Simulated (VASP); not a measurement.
# InHIF: screened Coulomb integrals of an active space by constrained RPA

InHIF, molecule in box, 4 atoms in the cell. PBE, constrained RPA for the effective Coulomb interaction; PAW potentials F_GW, In_d_GW, I_GW, H_GW (PBE set).

Room added around the molecule (Å): 8; Target states: HOMO-1 to LUMO+1; Empty bands asked for: 383; Cutoff of the response function (eV): 80.

## Input

INCAR.step1:
```
  ENCUT = 490
  PREC = Accurate
  ISMEAR = -1
  SIGMA = 0.02
  LASPH = T
  EDIFF = 1E-7
  GGA = PE
  ALGO = Normal
  NELM = 150
  LWAVE = T
  LCHARG = F
```

INCAR.step2, as INCAR.step1 but for:
```
- NELM = 150
+ NELM = 40
+ NELMIN = 12
+ NBANDS = 397
+ LOPTICS = T
```

INCAR.step3:
```
SYSTEM = InHIF
ENCUT = 490 ; PREC = Accurate
ISMEAR = -1 ; SIGMA = 0.02
LASPH = .True. ; GGA = PE
ALGO = CRPA ; NBANDS = 400
ENCUTGW = 80 ; PRECFOCK = Fast
LOCALIZED_BASIS = BLOCH ; LWAVE = .False.
LCHARG = .False. ; NCRPA_BANDS = 13 14 15 16
NTARGET_STATES = 13 14 15 16
```

KPOINTS:
```
k-points
0
Gamma
  1 1 1
```

POSCAR:
```
InHIF
1.0
   11.5600000000      0.0000000000      0.0000000000
    0.0000000000     10.6700000000      0.0000000000
    0.0000000000      0.0000000000     10.3400000000
F In I H
1 1 1 1
Direct
    0.3458131500      0.4911105900      0.6133704100
    0.4829065700      0.5186269900      0.5081576400
    0.6541868500      0.3747844400      0.5856334600
    0.4764273300      0.6252155600      0.3866295900
```

Commands (each step's output is kept before the next begins):
```
cat potpaw_PBE.64/F_GW/POTCAR potpaw_PBE.64/In_d_GW/POTCAR potpaw_PBE.64/I_GW/POTCAR potpaw_PBE.64/H_GW/POTCAR > POTCAR
cp INCAR.step1 INCAR
mpirun -np 4 vasp_std > vasp.out
cp INCAR.step2 INCAR
mpirun -np 4 vasp_std > vasp.out
cp INCAR.step3 INCAR
mpirun -np 4 vasp_std > vasp.out
```

## Result

- Screened Coulomb integral, mean over all pairs of target states (eV): 5.84
- Bare Coulomb integral, mean over all pairs (eV): 7.01
- Screened exchange between different states, mean (eV): 0.24
- Bare exchange between different states, mean (eV): 0.39

Target levels:

| Band | Energy (eV) | Occupation |
|---|---|---|
| 13 | -6.46 | 1.00 |
| 14 | -6.26 | 1.00 |
| 15 | -2.25 | 0.00 |
| 16 | -2.09 | 0.00 |

Screened density-density integrals (eV):

| Band | 13 | 14 | 15 | 16 |
|---|---|---|---|---|
| 13 | 7.55 | 6.75 | 5.37 | 5.08 |
| 14 | 6.75 | 7.51 | 5.37 | 4.92 |
| 15 | 5.37 | 5.37 | 5.90 | 5.65 |
| 16 | 5.08 | 4.92 | 5.65 | 6.21 |

Screened exchange integrals (eV):

| Band | 13 | 14 | 15 | 16 |
|---|---|---|---|---|
| 13 | 7.55 | 0.39 | 0.13 | 0.26 |
| 14 | 0.39 | 7.51 | 0.16 | 0.04 |
| 15 | 0.13 | 0.16 | 5.90 | 0.44 |
| 16 | 0.26 | 0.04 | 0.44 | 6.21 |

Bare density-density integrals (eV):

| Band | 13 | 14 | 15 | 16 |
|---|---|---|---|---|
| 13 | 10.17 | 9.07 | 6.09 | 5.54 |
| 14 | 9.07 | 10.20 | 6.08 | 5.29 |
| 15 | 6.09 | 6.08 | 6.98 | 6.59 |
| 16 | 5.54 | 5.29 | 6.59 | 7.41 |

VASP 6.6.1 took 286 s on 4 cores (Intel Xeon 6975P-C (Granite Rapids)), a shared host.
